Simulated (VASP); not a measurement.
Ge3P4:

```
CELL_PARAMETERS angstrom
-1.84133 1.87697 8.15832
1.84133 -1.87697 8.15832
1.84133 1.87697 -8.15832
ATOMIC_POSITIONS crystal
Ge 0.00000 0.50000 0.50000
Ge 0.18769 0.18769 0.00000
Ge 0.81231 0.81231 0.00000
P 0.63664 0.63664 0.00000
P 0.36336 0.36336 0.00000
P 0.56555 0.06555 0.50000
P 0.43445 0.93445 0.50000
```

The cell was built by a generator and needn't be a form met in nature.

```yaml
Program: VASP 6.6.1
Task: relaxation of cell and atoms
Functional: PBE
Potentials_or_basis: VASP PAW PBE potentials, release 64 (Ge_d, P)
Cutoff: 520 eV
k_mesh: 5 × 5 × 5
Occupations: gaussian, width 0.15 eV
Spin: no spin polarisation
```

At the start: pressure 13.1 GPa; volume 16.11 Å³/atom.

**Question.** How do energy, volume and symmetry change on relaxing?

**Answer.** Over 11 steps the energy falls by 196.5 meV/atom and the volume is 17.22 Å³/atom (+6.9 %); space group Immm (No. 71, to 0.05 Å).

The path:
| step | energy change (eV) | largest force (eV/Å) | pressure (GPa) | volume (Å³) |
| --- | --- | --- | --- | --- |
| 1 | 0.0000 | 1.5067 | 13.14 | 112.78 |
| 2 | -0.9996 | 0.4779 | -2.90 | 135.56 |
| 3 | -1.0191 | 0.5577 | -1.66 | 132.49 |
| 4 | -1.1331 | 0.5180 | -1.68 | 130.13 |
| 5 | -1.3263 | 0.2005 | 0.11 | 122.85 |
| 6 | -1.3595 | 0.2368 | 0.97 | 119.42 |
| 7 | -1.3411 | 0.1289 | 2.37 | 117.03 |
| 8 | -1.3591 | 0.2153 | 2.18 | 118.80 |
| 9 | -1.3261 | 0.2117 | -1.85 | 123.34 |
| 10 | -1.3755 | 0.0588 | 0.66 | 120.46 |
| 11 | -1.3754 | 0.0459 | -0.17 | 120.53 |

Final structure:
```cif
data_structure
_symmetry_space_group_name_H-M 'P 1'
_symmetry_Int_Tables_number 1
_cell_length_a 9.0557
_cell_length_b 9.0557
_cell_length_c 9.0557
_cell_angle_alpha 153.113
_cell_angle_beta 158.947
_cell_angle_gamma 34.397
_cell_volume 120.53
loop_
_atom_site_label
_atom_site_type_symbol
_atom_site_fract_x
_atom_site_fract_y
_atom_site_fract_z
_atom_site_occupancy
Ge1 Ge 0.00000 0.50000 0.50000 1
Ge2 Ge 0.19449 0.19449 0.00000 1
Ge3 Ge 0.80551 0.80551 0.00000 1
P1 P 0.65124 0.65124 0.00000 1
P2 P 0.34876 0.34876 0.00000 1
P3 P 0.56716 0.06716 0.50000 1
P4 P 0.43284 0.93284 0.50000 1
```

Caveat: the k mesh is coarse (spacing up to 0.48 Å⁻¹), so the values aren't converged; the relaxation stopped at a loose force limit of 0.08 eV/Å, so its end isn't a converged minimum.

The PBE cell relaxation behind this (7 atoms in its input) took 18 min of wall time on one MPI rank of Intel Xeon Platinum 8488C (Sapphire Rapids). Launch command: `mpirun -np 1 vasp_std > vasp.out`. The host was shared with other jobs, which can slow a run.
